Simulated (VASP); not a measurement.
Given:

```xyz
2
Lattice="3.9230 0.0000 0.0000 0.0000 3.9230 0.0000 0.0000 0.0000 3.9230" Properties=species:S:1:pos:R:3 pbc="T T T"
Tl     0.0000     0.0000     0.0000
Cl     1.9615     1.9615     1.9615
```

All values below come from PBE GGA with D4 dispersion, VASP's PBE PAW potentials (set 64) (plane waves; VASP 6.6.1). Numerical set-up: 520 eV cut-off, 7×7×7 Γ-centred mesh, Gaussian smearing of 0.050 eV, potentials Tl_d Cl.

Problem. Give the stress tensor in GPa (positive for a compressed cell).

Solution. 
```
8.27  0.00  0.00
0.00  8.27  0.00
0.00  0.00  8.27
```
The pressure is its mean diagonal, 8.27 GPa.

The compound is TlCl in the CsCl type structure. This cell is one point of a volume scan, at 1.06 of the reference volume.
